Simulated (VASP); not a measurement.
# V2CoO4 (Fd-3m) in VASP: single point with r2SCAN

Aim: the single point of V2CoO4 with r2SCAN.

All numbers are computed with VASP 6.6.1; they aren't measurements. Logs are shortened: lines on timing, memory, paths and dates and some standing lists are left out, and cuts for length are marked.

## (1) The cell of the first run

It takes space group Fd-3m (No. 227, cubic). The conventional cell has a = 7.992 Å, b = 7.992 Å, c = 7.992 Å, α = 90.00°, β = 90.00°, γ = 90.00°. Within 2.5 Å of Co (site symmetry -43m) lie 4 O at 1.92 Å. Within 2.5 Å of V (site symmetry -3m) lie 6 O at 1.89 Å. O (site symmetry 3m) has 3 V at 1.89 Å and 1 Co at 1.92 Å and 3 O at 2.51 Å within 2.6 Å.

## (2) Single point, r2SCAN

POSCAR

```
V2CoO4
1.0
    0.0000000000      3.9961939300      3.9961939300
    3.9961939300      0.0000000000      3.9961939300
    3.9961939300      3.9961939300      0.0000000000
Co V O
2 4 8
Direct
    0.1250000000      0.1250000000      0.1250000000
    0.8750000000      0.8750000000      0.8750000000
    0.5000000000      0.5000000000      0.5000000000
    0.0000000000      0.5000000000      0.5000000000
    0.5000000000      0.5000000000      0.0000000000
    0.5000000000      0.0000000000      0.5000000000
    0.2639000000      0.2639000000      0.2639000000
    0.2917000000      0.7361000000      0.7361000000
    0.2639000000      0.2639000000      0.7083000000
    0.7361000000      0.2917000000      0.7361000000
    0.7083000000      0.2639000000      0.2639000000
    0.7361000000      0.7361000000      0.7361000000
    0.2639000000      0.7083000000      0.2639000000
    0.7361000000      0.7361000000      0.2917000000
```

INCAR.step1

```
SYSTEM = V2CoO4
  ALGO = Normal
  EDIFF = 1E-4
  ENCUT = 520
  GGA = PE
  ISMEAR = -1
  LASPH = .True.
  LCHARG = .False.
  LREAL = .False.
  LWAVE = .True.
  NBANDS = 72
  NELM = 100
  PREC = Accurate
  SIGMA = 0.0154
```

INCAR.step2

```
SYSTEM = V2CoO4
  ALGO = Normal
  EDIFF = 1E-7
  ENCUT = 520
  ISIF = 2
  ISMEAR = -1
  ISTART = 1
  LASPH = .True.
  LCHARG = .False.
  LMIXTAU = .True.
  LREAL = .False.
  LWAVE = .False.
  METAGGA = R2SCAN
  NBANDS = 72
  NELM = 100
  PREC = Accurate
  SIGMA = 0.0154
```

KPOINTS

```
k-points
0
Gamma
  7 7 7
  0 0 0
```

Potentials or basis: VASP PAW PBE potentials, release 64 (Co, V_sv, O).

Launch:

```console
> cat potpaw_PBE.64/Co/POTCAR potpaw_PBE.64/V_sv/POTCAR potpaw_PBE.64/O/POTCAR > POTCAR
> cp INCAR.step1 INCAR
> mpirun -np 1 vasp_std > vasp.out
> cp INCAR.step2 INCAR
> mpirun -np 1 vasp_std > vasp.out
```

OUTCAR:

```text
SYSTEM = V2CoO4
   EDIFF = 1E-7
   ENCUT = 520
   ISIF = 2
   ISMEAR = -1
   ISTART = 1
   LASPH = .True.
   LREAL = .False.
   METAGGA = R2SCAN
   NELM = 100
   PREC = Accurate

 ion  position               nearest neighbor table
   1  0.125  0.125  0.125-   7 1.92   9 1.92  11 1.92  13 1.92
   2  0.875  0.875  0.875-  12 1.92  10 1.92   8 1.92  14 1.92
   3  0.500  0.500  0.500-   8 1.89   9 1.89  10 1.89  11 1.89  13 1.89  14 1.89   4 2.83   5 2.83
                             6 2.83   5 2.83   6 2.83   4 2.83
   4  0.000  0.500  0.500-   9 1.89  10 1.89  13 1.89  14 1.89   7 1.89  12 1.89   3 2.83   5 2.83
                             6 2.83   3 2.83   5 2.83   6 2.83
   5  0.500  0.500  0.000-   8 1.89  10 1.89  11 1.89  13 1.89  12 1.89   7 1.89   3 2.83   3 2.83
                             4 2.83   6 2.83   6 2.83   4 2.83
   6  0.500  0.000  0.500-   8 1.89   9 1.89  11 1.89  14 1.89  12 1.89   7 1.89   3 2.83   5 2.83
                             3 2.83   4 2.83   5 2.83   4 2.83
   7  0.264  0.264  0.264-   4 1.89   5 1.89   6 1.89   1 1.92
   8  0.292  0.736  0.736-   5 1.89   6 1.89   3 1.89   2 1.92
   9  0.264  0.264  0.708-   4 1.89   6 1.89   3 1.89   1 1.92
  10  0.736  0.292  0.736-   4 1.89   5 1.89   3 1.89   2 1.92
  11  0.708  0.264  0.264-   5 1.89   6 1.89   3 1.89   1 1.92
  12  0.736  0.736  0.736-   4 1.89   5 1.89   6 1.89   2 1.92
  13  0.264  0.708  0.264-   4 1.89   5 1.89   3 1.89   1 1.92
  14  0.736  0.736  0.292-   4 1.89   6 1.89   3 1.89   2 1.92

  LATTYP: Found a face centered cubic cell.
 ALAT       =     7.9923878600

  Lattice vectors:

 A1 = (   0.0000000000,   3.9961939300,   3.9961939300)
 A2 = (   3.9961939300,   0.0000000000,   3.9961939300)
 A3 = (   3.9961939300,   3.9961939300,   0.0000000000)

Analysis of symmetry for initial positions (statically):
=====================================================================
 Subroutine PRICEL returns:
 Original cell was already a primitive cell.

 Routine SETGRP: Setting up the symmetry group for a
 face centered cubic supercell.

 Subroutine GETGRP returns: Found 48 space group operations
 (whereof 12 operations were pure point group operations)
 out of a pool of 48 trial point group operations.

The static configuration has the point symmetry D_3d.
 The point group associated with its full space group is O_h .

Analysis of symmetry for dynamics (positions and initial velocities):
=====================================================================
 Subroutine PRICEL returns:
 Original cell was already a primitive cell.

 Routine SETGRP: Setting up the symmetry group for a
 face centered cubic supercell.

 Subroutine GETGRP returns: Found 48 space group operations
 (whereof 12 operations were pure point group operations)
 out of a pool of 48 trial point group operations.

The dynamic configuration has the point symmetry D_3d.
 The point group associated with its full space group is O_h .

 Subroutine INISYM returns: Found 48 space group operations
 (whereof 12 operations are pure point group operations),
 and found     1 'primitive' translations

----------------------------------------------------------------------------------------

                                     Primitive cell

  volume of cell :     127.6350

  direct lattice vectors                    reciprocal lattice vectors
     0.000000000  3.996193930  3.996193930    -0.125119053  0.125119053  0.125119053
     3.996193930  0.000000000  3.996193930     0.125119053 -0.125119053  0.125119053
     3.996193930  3.996193930  0.000000000     0.125119053  0.125119053 -0.125119053

  length of vectors
     5.651471654  5.651471654  5.651471654     0.216712557  0.216712557  0.216712557

  position of ions in fractional coordinates (direct lattice)
     0.125000000  0.125000000  0.125000000
     0.875000000  0.875000000  0.875000000
     0.500000000  0.500000000  0.500000000
     0.000000000  0.500000000  0.500000000
     0.500000000  0.500000000  0.000000000
     0.500000000  0.000000000  0.500000000
     0.263900000  0.263900000  0.263900000
     0.291700000  0.736100000  0.736100000
     0.263900000  0.263900000  0.708300000
     0.736100000  0.291700000  0.736100000
     0.708300000  0.263900000  0.263900000
[... 32 lines left out ...]
    -0.017874150  0.017874150  0.017874150     0.142857143  0.000000000  0.000000000
     0.017874150 -0.017874150  0.017874150     0.000000000  0.142857143  0.000000000
     0.017874150  0.017874150 -0.017874150     0.000000000  0.000000000  0.142857143

  Length of vectors
     0.030958937  0.030958937  0.030958937

  Shift w.r.t. Gamma in fractional coordinates (k-lattice)
     0.000000000  0.000000000  0.000000000

 Subroutine IBZKPT returns following result:
 ===========================================

 Found     20 irreducible k-points:

 Following reciprocal coordinates:
            Coordinates               Weight
  0.000000  0.000000  0.000000      1.000000
  0.142857  0.000000  0.000000      8.000000
  0.285714  0.000000  0.000000      8.000000
  0.428571  0.000000  0.000000      8.000000
  0.142857  0.142857  0.000000      6.000000
  0.285714  0.142857  0.000000     24.000000
[... 12 lines left out ...]
 -0.428571  0.428571  0.142857     24.000000
 -0.285714  0.428571  0.142857     24.000000
   k-points           NKPTS =     20   k-points in BZ     NKDIM =     20   number of bands    NBANDS=     72
   number of dos      NEDOS =    301   number of ions     NIONS =     14
   total plane-waves  NPLWV =  74088
   dimension x,y,z NGX =    42 NGY =   42 NGZ =   42
   dimension x,y,z NGXF=    84 NGYF=   84 NGZF=   84
   ions per type =               2   4   8
   NGX,Y,Z   is equivalent  to a cutoff of  12.35, 12.35, 12.35 a.u.
   NGXF,Y,Z  is equivalent  to a cutoff of  24.71, 24.71, 24.71 a.u.
 SYSTEM =  V2CoO4
   PREC   = accura    normal or accurate (medium, high low for compatibility)
   ISTART =      1    job   : 0-new  1-cont  2-samecut
   ICHARG =      0    charge: 1-file 2-atom 10-const
   ISPIN  =      1    spin polarized calculation?
   LNONCOLLINEAR =      F non collinear calculations
   LSORBIT =      F    spin-orbit coupling
   LASPH  =      T    aspherical Exc in radial PAW
   ENCUT  =  520.0 eV  38.22 Ry    6.18 a.u.  10.51 10.51 10.51*2*pi/ulx,y,z
   NELM   =    100;   NELMIN=  2; NELMDL=  0     # of ELM steps
   EDIFF  = 0.1E-06   stopping-criterion for ELM
   LREAL  =      F    real-space projection
   EDIFFG = 0.1E-05   stopping-criterion for IOM
   NSW    =      0    number of steps for IOM
   IBRION =     -1    ionic relax: 0-MD 1-quasi-New 2-CG
   NFREE  =      0    steps in history (QN), initial steepest desc. (CG)
   ISIF   =      2    stress and relaxation
   ISYM   =      2    0-nonsym 1-usesym 2-fastsym
   POTIM  = 0.5000    time-step for ionic-motion
   TEBEG  =    0.0;   TEEND  =   0.0 temperature during run
   PSTRESS=    0.0 pullay stress
   NELECT =     118.0000    total number of electrons
   NUPDOWN=      -1.0000    fix difference up-down
   EMIN   =  10.00;   EMAX   =-10.00  energy-range for DOS
   EFERMI =   0.00;   METHOD = LEGACY
   ISMEAR =    -1;   SIGMA  =   0.02  broadening in eV -4-tet -1-fermi 0-gaus
   EFERMI_NEDOS =   21; number of points for ismear=-14 and -15
   IALGO  =     38    algorithm
   IMIX   =      4    mixing-type and parameters
     AMIX     =   0.40;   BMIX     =  1.00
     AMIX_MAG =   1.60;   BMIX_MAG =  1.00
  volume/ion in A,a.u.               =       9.12        61.52
  Fermi-wavevector in a.u.,A,eV,Ry     =   1.594822  3.013777 34.605846  2.543458
  Thomas-Fermi vector in A             =   2.692837
   LORBIT       =      0    0 simple, 1 ext, 2 COOP (PROOUT), +10 PAW based schemes
   METAGGA = R2SCAN    functional components
   LHFCALC =     F    Hartree Fock is set to
   AEXX    =    0.0000 exact exchange contribution
   IVDW    =     0    specifies the selected vdW correction
   LEPSILON=     F    determine dielectric tensor
   LRPA    =     F    only Hartree local field effects (RPA)
 non-spin polarized calculation
  energy-cutoff  :      520.00
  volume of cell :      127.63
 maximum number of plane-waves:      3479
 NGX is ok and might be reduce to    42
   NGX = 21   NGY = 21   NGZ = 21

 number of electron     118.0000010 magnetization

 Free energy of the ion-electron system (eV)
  ---------------------------------------------------
  ext. energy  EPLUGINS =         0.00000000
  ---------------------------------------------------
  free energy    TOTEN  =      -155.47931496 eV

  energy without entropy =     -155.46416135  energy(sigma->0) =     -155.47173815

 E-fermi :   9.3201     XC(G=0): -13.3198

 val. band max:        9.3188573462   @ k =   0.4286   0.4286   0.0000
 cond. band min:       9.3301436331   @ k =   0.4286   0.4286   0.0000
 fundamental gap:      0.0112862869
 Fermi energy:         9.3201409160

 k-point     1 :       0.0000    0.0000    0.0000
  band No.  band energies     occupation
      1     -58.8638      2.00000
      2     -58.7815      2.00000
      3     -58.7815      2.00000
      4     -58.7815      2.00000
      5     -32.3293      2.00000
      6     -31.8786      2.00000
[... 1469 lines left out ...]
     70      10.6355      0.00000
     71      12.3955      0.00000
 [bands above 71 left out]

------------------------ aborting loop because EDIFF is reached ----------------------------------------

  FORCE on cell =-STRESS in cart. coord.  units (eV):
  Direction    XX          YY          ZZ          XY          YZ          ZX
  --------------------------------------------------------------------------------------
  -------------------------------------------------------------------------------------
  Total       22.2882991     22.2882991     22.2882991     -0.0000000      0.0000000     -0.0000000
  in kB      279.7807602    279.7807602    279.7807602     -0.0000000      0.0000000     -0.0000000
  external PRESSURE =     279.7807602 kB  Pullay stress =       0.0000000 kB

 VOLUME and BASIS-vectors are now :
 -----------------------------------------------------------------------------
  energy-cutoff  :      520.00
  volume of cell :      127.63
      direct lattice vectors                 reciprocal lattice vectors
     0.000000000  3.996193930  3.996193930    -0.125119053  0.125119053  0.125119053
     3.996193930  0.000000000  3.996193930     0.125119053 -0.125119053  0.125119053
     3.996193930  3.996193930  0.000000000     0.125119053  0.125119053 -0.125119053

 POSITION                                       TOTAL-FORCE (eV/Angst)
 -----------------------------------------------------------------------------------
      0.99905      0.99905      0.99905        -0.000000     -0.000000      0.000000
      6.99334      6.99334      6.99334         0.000000     -0.000000      0.000000
      3.99619      3.99619      3.99619         0.000000     -0.000000      0.000000
      3.99619      1.99810      1.99810        -0.000000     -0.000000      0.000000
      1.99810      1.99810      3.99619         0.000000     -0.000000      0.000000
      1.99810      3.99619      1.99810         0.000000     -0.000000      0.000000
      2.10919      2.10919      2.10919        -1.710346     -1.710346     -1.710346
      5.88320      4.10729      4.10729         1.710346     -1.710346     -1.710346
      3.88510      3.88510      2.10919         1.710346      1.710346     -1.710346
      4.10729      5.88320      4.10729        -1.710346      1.710346     -1.710346
      2.10919      3.88510      3.88510        -1.710346      1.710346      1.710346
      5.88320      5.88320      5.88320         1.710346      1.710346      1.710346
      3.88510      2.10919      3.88510         1.710346     -1.710346      1.710346
      4.10729      4.10729      5.88320        -1.710346     -1.710346      1.710346
 -----------------------------------------------------------------------------------
    total drift:                               -0.000000     -0.000000     -0.000000

  FREE ENERGIE OF THE ION-ELECTRON SYSTEM (eV)
  ---------------------------------------------------
  free  energy   TOTEN  =      -155.4793149567 eV

  energy  without entropy=     -155.4641613478  energy(sigma->0) =     -155.47173815
```

It took 13 min on 1 thread of Intel Xeon 6975P-C (Granite Rapids), shared host; peak memory 0.37 GiB.

Results:

```yaml
Free_energy: -155.4793 eV
Pressure: 28.0 GPa
Largest_force: 2.962 eV/Å
Band_gap_on_the_k_mesh: zero (bands 59 and 60 overlap by 0.36 eV)
```

Forces in eV/Å, atoms in the order of the input:
```
Co   0.000  0.000  0.000
Co   0.000  0.000  0.000
V    0.000  0.000  0.000
V    0.000  0.000  0.000
V    0.000  0.000  0.000
V    0.000  0.000  0.000
O   -1.710 -1.710 -1.710
O    1.710 -1.710 -1.710
O    1.710  1.710 -1.710
O   -1.710  1.710 -1.710
O   -1.710  1.710  1.710
O    1.710  1.710  1.710
O    1.710 -1.710  1.710
O   -1.710 -1.710  1.710
```

Levels at points of the mesh, in eV from the Fermi level:
| k point | band 55 | band 56 | band 57 | band 58 | band 59 | band 60 | band 61 | band 62 | band 63 | band 64 |
| --- | --- | --- | --- | --- | --- | --- | --- | --- | --- | --- |
| (0.00, 0.00, 0.00) | -0.44 | -0.44 | -0.44 | -0.08 | 0.19 | 0.19 | 0.19 | 0.53 | 0.53 | 0.53 |

Caveat: the cell stands under pressure; the PAW data sets were made with another functional, which shifts forces and pressure a little; the run has no spin polarisation; semilocal functionals often make such compounds metallic where correlation or magnetic order opens a gap, which also shifts bond lengths. Spin polarisation is off, so any magnetic state and its effect on volume and gap are missing.
